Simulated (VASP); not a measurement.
**A vacancy on the Be site in Be**

How easily does a vacancy on the Be site form in Be? The host is relaxed first, then a supercell is run with and without the defect.

Main program and level: VASP 6.6.1; PBEsol; plane waves and PAW (Be).

Report form: the programs' logs are mostly left out.

## 1. The host crystal

It takes space group P6_3/mmc (No. 194, hexagonal). Conventional cell: a = 2.290 Å, b = 2.290 Å, c = 3.588 Å, α = 90.00°, β = 90.00°, γ = 120.00°. Nearest to Be lie 12 Be at 2.23 to 2.29 Å.

## 2. Relaxing the host crystal

The later steps need the crystal at this functional's own lattice; a raised cutoff keeps the stress reliable while the cell changes.

Contents of INCAR:

```
SYSTEM = Be
PREC = Accurate
ENCUT = 350
EDIFF = 1E-06
NELM = 120
ISMEAR = 1
SIGMA = 0.15
LREAL = .FALSE.
ALGO = Normal
GGA = PS
NBANDS = 8
LORBIT = 11
LWAVE = .FALSE.
LCHARG = .FALSE.
KPAR = 8
IBRION = 2
NSW = 40
ISIF = 3
EDIFFG = -0.02
POTIM = 0.4
```

Contents of POSCAR:

```
Be
1.0
    2.2900000000      0.0000000000      0.0000000000
   -1.1450000000      1.9831981747      0.0000000000
    0.0000000000      0.0000000000      3.5884300000
Be
2
Direct
    0.0000000000      0.0000000000      0.0000000000
    0.3333333333      0.6666666667      0.5000000000
```

Contents of KPOINTS:

```
Automatic mesh
0
Gamma
16 16 9
0 0 0
```

Potentials, in the order of the species: Be (PBE family, release 64).

The run is started by

```
> mpirun -np 8 vasp_std
```

The job ended after 5.4 s (8 MPI ranks of AMD EPYC 7R43, shared host; peak memory 0.68 GiB; 36 s of CPU time).

The PAW data sets were made with PBE, which is usual practice but a small mismatch for other functionals. The run keeps the 24 symmetry operations of its start, so it cannot find a distortion of lower symmetry.

Step by step:

| step | energy less that of the first step (eV) | largest force (eV/Å) | pressure (GPa) | volume (Å³) |
| --- | --- | --- | --- | --- |
| 1 | 0.0000 | 0.0000 | -4.15 | 16.30 |
| 2 | -0.0069 | 0.0000 | -1.35 | 15.90 |
| 3 | -0.0077 | 0.0000 | -0.04 | 15.73 |

| conventional cell, symmetrised | before | after | change |
| --- | --- | --- | --- |
| a (Å) | 2.290 | 2.262 | -1.2 % |
| b (Å) | 2.290 | 2.262 | -1.2 % |
| c (Å) | 3.588 | 3.549 | -1.1 % |
| volume (Å³/atom) | 8.15 | 7.87 | -3.5 % |

Final coordinates:

```xyz
2
Lattice="2.2622 0.0000 0.0000 -1.1311 1.9591 0.0000 0.0000 0.0000 3.5494" Properties=species:S:1:pos:R:3 pbc="T T T"
Be    0.0000    0.0000    0.0000
Be    0.0000    1.3061    1.7747
```

This step gave:

```
electronic cycles                               : 16
electrons                                       : 4
free energy (TOTEN)                             : -7.998 eV
energy at zero smearing                         : -7.998 eV
Fermi energy                                    : 7.025 eV
labelled metallic, from the levels on this mesh : yes
```

The run ended after 3 ionic steps, 0.008 eV below its first step, once forces and stress met EDIFFG = -0.02.

## 3. The supercell without the defect

System of this step: Be. The cell holds 64 atoms: 64 Be. Its edges and angles: a = 9.049 Å, b = 9.049 Å, c = 7.099 Å, α = 90.0°, β = 90.0°, γ = 120.0°. It derives from Be.

The same cell, mesh and cutoff without the defect give the energy to subtract and, in a gapped host, the band edges to count from, so that most errors cancel.

Contents of INCAR:

```
SYSTEM = Be
PREC = Normal
ENCUT = 300
EDIFF = 1E-05
NELM = 120
ISMEAR = 1
SIGMA = 0.2
LREAL = Auto
ALGO = Fast
GGA = PS
LORBIT = 11
LWAVE = .FALSE.
LCHARG = .FALSE.
KPAR = 4
NCORE = 2
```

Contents of POSCAR:

```
Be
1.0
    9.0487130680      0.0000000000      0.0000000000
   -4.5243565340      7.8364153884      0.0000000000
    0.0000000000      0.0000000000      7.0988260914
Be
64
Direct
    0.0000000000      0.0000000000      0.0000000000
    0.0000000000      0.0000000000      0.5000000000
    0.0000000000      0.2500000000      0.0000000000
    0.0000000000      0.2500000000      0.5000000000
    0.0000000000      0.5000000000      0.0000000000
    0.0000000000      0.5000000000      0.5000000000
    0.0000000000      0.7500000000      0.0000000000
    0.0000000000      0.7500000000      0.5000000000
    0.2500000000      0.0000000000      0.0000000000
    0.2500000000      0.0000000000      0.5000000000
    0.2500000000      0.2500000000      0.0000000000
    0.2500000000      0.2500000000      0.5000000000
    0.2500000000      0.5000000000      0.0000000000
    0.2500000000      0.5000000000      0.5000000000
    0.2500000000      0.7500000000      0.0000000000
    0.2500000000      0.7500000000      0.5000000000
    0.5000000000      0.0000000000      0.0000000000
    0.5000000000      0.0000000000      0.5000000000
    0.5000000000      0.2500000000      0.0000000000
    0.5000000000      0.2500000000      0.5000000000
    0.5000000000      0.5000000000      0.0000000000
    0.5000000000      0.5000000000      0.5000000000
    0.5000000000      0.7500000000      0.0000000000
    0.5000000000      0.7500000000      0.5000000000
    0.7500000000      0.0000000000      0.0000000000
    0.7500000000      0.0000000000      0.5000000000
    0.7500000000      0.2500000000      0.0000000000
    0.7500000000      0.2500000000      0.5000000000
    0.7500000000      0.5000000000      0.0000000000
    0.7500000000      0.5000000000      0.5000000000
    0.7500000000      0.7500000000      0.0000000000
    0.7500000000      0.7500000000      0.5000000000
    0.0833333333      0.1666666667      0.2500000000
    0.0833333333      0.1666666667      0.7500000000
    0.0833333333      0.4166666667      0.2500000000
    0.0833333333      0.4166666667      0.7500000000
    0.0833333333      0.6666666667      0.2500000000
    0.0833333333      0.6666666667      0.7500000000
    0.0833333333      0.9166666667      0.2500000000
    0.0833333333      0.9166666667      0.7500000000
    0.3333333333      0.1666666667      0.2500000000
    0.3333333333      0.1666666667      0.7500000000
    0.3333333333      0.4166666667      0.2500000000
    0.3333333333      0.4166666667      0.7500000000
    0.3333333333      0.6666666667      0.2500000000
    0.3333333333      0.6666666667      0.7500000000
    0.3333333333      0.9166666667      0.2500000000
    0.3333333333      0.9166666667      0.7500000000
    0.5833333333      0.1666666667      0.2500000000
    0.5833333333      0.1666666667      0.7500000000
    0.5833333333      0.4166666667      0.2500000000
    0.5833333333      0.4166666667      0.7500000000
    0.5833333333      0.6666666667      0.2500000000
    0.5833333333      0.6666666667      0.7500000000
    0.5833333333      0.9166666667      0.2500000000
    0.5833333333      0.9166666667      0.7500000000
    0.8333333333      0.1666666667      0.2500000000
    0.8333333333      0.1666666667      0.7500000000
    0.8333333333      0.4166666667      0.2500000000
    0.8333333333      0.4166666667      0.7500000000
    0.8333333333      0.6666666667      0.2500000000
    0.8333333333      0.6666666667      0.7500000000
    0.8333333333      0.9166666667      0.2500000000
    0.8333333333      0.9166666667      0.7500000000
```

Contents of KPOINTS:

```
Automatic mesh
0
Gamma
5 5 5
0 0 0
```

The run is started by

```
> mpirun -np 8 vasp_std
```

Run time: 63 s. Hardware: 8 MPI ranks; peak memory 1.7 GiB; 8.3 min of CPU time.

Numbers from this step:

```yaml
electronic_cycles: 11
electrons: 128
free_energy_toten: -255.7653 eV
energy_at_zero_smearing: -255.7756 eV
fermi_energy: 6.950 eV
```

The host is treated as a metal, as its relaxation found a gap under 0.3 eV or none, and only the neutral defect is run.

## 4. The defect cell

System of this step: Be. The cell holds 63 atoms: 63 Be. Its edges and angles: a = 9.049 Å, b = 9.049 Å, c = 7.099 Å, α = 90.0°, β = 90.0°, γ = 120.0°. It derives from Be. Nearest the centre at fractional (0.000, 0.000, 0.000): Be39 at 2.20 Å, Be38 at 2.20 Å, Be33 at 2.20 Å, Be32 at 2.20 Å, Be63 at 2.20 Å, Be62 at 2.20 Å, Be6 at 2.26 Å, Be10 at 2.26 Å.

The host is treated as a metal, since its gap is under 0.3 eV or closed. The run keeps 12 symmetry operations, which cuts the number of k-points but bars distortions that break them. The atoms relax at the host's fixed cell.

Changes to INCAR since step 3:

```diff
@@ -12,4 +12,11 @@
 LWAVE = .FALSE.
-LCHARG = .FALSE.
+LCHARG = .TRUE.
 KPAR = 4
 NCORE = 2
+IBRION = 2
+NSW = 50
+ISIF = 2
+EDIFFG = -0.03
+POTIM = 0.4
+MAXMIX = 40
+ISYM = 2
```

Contents of POSCAR:

```
Be
1.0
    9.0487130680      0.0000000000      0.0000000000
   -4.5243565340      7.8364153884      0.0000000000
    0.0000000000      0.0000000000      7.0988260914
Be
63
Direct
    0.0000000000      0.0000000000      0.5000000000
    0.0000000000      0.2500000000      0.0000000000
    0.0000000000      0.2500000000      0.5000000000
    0.0000000000      0.5000000000      0.0000000000
    0.0000000000      0.5000000000      0.5000000000
    0.0000000000      0.7500000000      0.0000000000
    0.0000000000      0.7500000000      0.5000000000
    0.2500000000      0.0000000000      0.0000000000
    0.2500000000      0.0000000000      0.5000000000
    0.2500000000      0.2500000000      0.0000000000
    0.2500000000      0.2500000000      0.5000000000
    0.2500000000      0.5000000000      0.0000000000
    0.2500000000      0.5000000000      0.5000000000
    0.2500000000      0.7500000000      0.0000000000
    0.2500000000      0.7500000000      0.5000000000
    0.5000000000      0.0000000000      0.0000000000
    0.5000000000      0.0000000000      0.5000000000
    0.5000000000      0.2500000000      0.0000000000
    0.5000000000      0.2500000000      0.5000000000
    0.5000000000      0.5000000000      0.0000000000
    0.5000000000      0.5000000000      0.5000000000
    0.5000000000      0.7500000000      0.0000000000
    0.5000000000      0.7500000000      0.5000000000
    0.7500000000      0.0000000000      0.0000000000
    0.7500000000      0.0000000000      0.5000000000
    0.7500000000      0.2500000000      0.0000000000
    0.7500000000      0.2500000000      0.5000000000
    0.7500000000      0.5000000000      0.0000000000
    0.7500000000      0.5000000000      0.5000000000
    0.7500000000      0.7500000000      0.0000000000
    0.7500000000      0.7500000000      0.5000000000
    0.0833333300      0.1666666700      0.2500000000
    0.0833333300      0.1666666700      0.7500000000
    0.0833333300      0.4166666700      0.2500000000
    0.0833333300      0.4166666700      0.7500000000
    0.0833333300      0.6666666700      0.2500000000
    0.0833333300      0.6666666700      0.7500000000
    0.0833333300      0.9166666700      0.2500000000
    0.0833333300      0.9166666700      0.7500000000
    0.3333333300      0.1666666700      0.2500000000
    0.3333333300      0.1666666700      0.7500000000
    0.3333333300      0.4166666700      0.2500000000
    0.3333333300      0.4166666700      0.7500000000
    0.3333333300      0.6666666700      0.2500000000
    0.3333333300      0.6666666700      0.7500000000
    0.3333333300      0.9166666700      0.2500000000
    0.3333333300      0.9166666700      0.7500000000
    0.5833333300      0.1666666700      0.2500000000
    0.5833333300      0.1666666700      0.7500000000
    0.5833333300      0.4166666700      0.2500000000
    0.5833333300      0.4166666700      0.7500000000
    0.5833333300      0.6666666700      0.2500000000
    0.5833333300      0.6666666700      0.7500000000
    0.5833333300      0.9166666700      0.2500000000
    0.5833333300      0.9166666700      0.7500000000
    0.8333333300      0.1666666700      0.2500000000
    0.8333333300      0.1666666700      0.7500000000
    0.8333333300      0.4166666700      0.2500000000
    0.8333333300      0.4166666700      0.7500000000
    0.8333333300      0.6666666700      0.2500000000
    0.8333333300      0.6666666700      0.7500000000
    0.8333333300      0.9166666700      0.2500000000
    0.8333333300      0.9166666700      0.7500000000
```

KPOINTS is that of step 3.

The run is started by

```
> mpirun -np 8 vasp_std
```

The job ended after 2.6 min (8 MPI ranks; peak memory 1.7 GiB; 20 min of CPU time).

The run keeps the 12 symmetry operations of its start, so it cannot find a distortion of lower symmetry.

The steps of the relaxation:

| step | energy less that of the first step (eV) | largest force (eV/Å) |
| --- | --- | --- |
| 1 | 0.0000 | 0.2826 |
| 2 | -0.0298 | 0.1918 |
| 3 | -0.0521 | 0.0531 |
| 4 | -0.0550 | 0.0323 |
| 5 | -0.0560 | 0.0215 |

The atoms that moved most (Å):

| atom | dx | dy | dz | length |
| --- | --- | --- | --- | --- |
| Be41 | -0.031 | -0.018 | 0.004 | 0.036 |
| Be40 | -0.031 | -0.018 | -0.004 | 0.036 |
| Be61 | 0.000 | 0.036 | 0.004 | 0.036 |
| Be60 | 0.000 | 0.036 | -0.004 | 0.036 |
| Be56 | 0.031 | -0.018 | -0.004 | 0.036 |
| Be57 | 0.031 | -0.018 | 0.004 | 0.036 |
| Be62 | 0.012 | 0.007 | -0.019 | 0.023 |
| Be63 | 0.012 | 0.007 | 0.019 | 0.023 |

Numbers from this step:

```
electronic cycles       : 30
electrons               : 126
free energy (TOTEN)     : -250.6437 eV
energy at zero smearing : -250.6430 eV
Fermi energy            : 6.674 eV
```

Valence density in the ab plane at fractional z = 0.000, through the centre, with atoms of Be within 0.45 Å of it. It is the smooth field of the valence electrons, not physical close to the nuclei.

Values in e/Å³, 13 rows by 16 columns, each cell a mean:
```
0.08 0.15 0.23 0.21 0.23 0.29 0.28 0.22 0.24 0.29 0.28 0.22 0.22 0.21 0.11 0.07
0.17 0.24 0.25 0.24 0.27 0.28 0.25 0.24 0.27 0.28 0.25 0.24 0.26 0.21 0.14 0.12
0.16 0.24 0.24 0.22 0.18 0.23 0.24 0.22 0.18 0.23 0.24 0.23 0.17 0.21 0.21 0.20
0.19 0.28 0.28 0.20 0.19 0.27 0.27 0.20 0.19 0.27 0.27 0.20 0.19 0.28 0.28 0.20
0.28 0.29 0.26 0.24 0.26 0.28 0.25 0.24 0.27 0.29 0.26 0.24 0.27 0.29 0.26 0.24
0.22 0.25 0.23 0.23 0.22 0.24 0.23 0.23 0.22 0.25 0.24 0.23 0.22 0.25 0.24 0.24
0.16 0.27 0.27 0.19 0.16 0.26 0.27 0.20 0.16 0.26 0.27 0.20 0.15 0.26 0.27 0.20
0.27 0.29 0.27 0.24 0.27 0.29 0.28 0.25 0.27 0.29 0.27 0.24 0.27 0.29 0.27 0.24
0.24 0.26 0.24 0.24 0.24 0.26 0.24 0.24 0.25 0.26 0.24 0.24 0.25 0.26 0.24 0.24
0.13 0.25 0.26 0.20 0.14 0.24 0.26 0.20 0.14 0.25 0.26 0.20 0.14 0.25 0.26 0.20
0.20 0.21 0.21 0.21 0.26 0.29 0.28 0.24 0.26 0.29 0.28 0.23 0.26 0.29 0.28 0.21
0.11 0.11 0.14 0.21 0.26 0.27 0.24 0.24 0.26 0.27 0.24 0.24 0.26 0.27 0.21 0.14
0.05 0.08 0.15 0.18 0.14 0.23 0.25 0.22 0.15 0.24 0.25 0.21 0.14 0.20 0.14 0.07
```
Columns run along a (9.0 Å), rows up along b (9.0 Å). Atoms in or near the plane, at fractional coordinates: Be at (0.00, 0.25), Be at (0.00, 0.50), Be at (0.00, 0.75), Be at (0.25, 0.00), Be at (0.25, 0.25), Be at (0.25, 0.50), Be at (0.25, 0.75), Be at (0.50, 0.00), Be at (0.50, 0.25), Be at (0.50, 0.50), Be at (0.50, 0.75), Be at (0.75, 0.00), Be at (0.75, 0.25), Be at (0.75, 0.50) and more.

The run ended after 5 ionic steps, 0.056 eV below its first step, once the forces on the free atoms met EDIFFG = -0.03.

The 12 first neighbours (Be) lie 2.23 Å from the site on average (2.20 to 2.26) in the perfect crystal and 2.22 Å on average after the relaxation (-0.5 %).

## 5. Formation energies

This step: point defect, PBEsol; plane waves and PAW (VASP 6.6.1).

No new run; the numbers come from the runs before.

Numbers from this step:

| Item | Value |
| --- | --- |
| formation energy of the neutral defect | 1.136 eV |

Formation energy:

| formation energy (eV) | largest move (Å) |
| --- | --- |
| 1.136 | 0.03637 |

E_f is E(defect cell) less E(perfect cell), corrected for the atoms exchanged with their references.

References, in eV an atom: Be -3.996 (the host). They were run at the supercell's cutoff and functional, without U, and count both elements from their own phases.

## 6. Results

* formation energy at charge 0: 1.136 eV

A vacancy on the Be site costs 1.14 eV, with every exchanged atom at the energy of its element. The 12 first neighbours (Be) lie 2.23 Å from the site on average (2.20 to 2.26) in the perfect crystal and 2.22 Å on average after the relaxation (-0.5 %). With metallic smearing the value can move by tenths of an eV with the k mesh. The supercell of 64 atoms is small, so interactions between images remain.

[Lines on the potential files, build, host, timing and source positions are cut from VASP's logs without a mark.]

[Logs are printed without paths, hosts, clocks, repeated set-up lines and the standing remarks that a program may print on its own settings, such as how far it seeks lower states.]

[Hosts, paths, dates, database ids (printed as entryN), source tags and the programs' standing remarks are cut or masked in the printed files.]

[In band tables of VASP the shares of atoms and orbitals are scaled to a sum of 1 inside the atoms' spheres.]

[Runs that stopped without an error message from VASP are left out.]
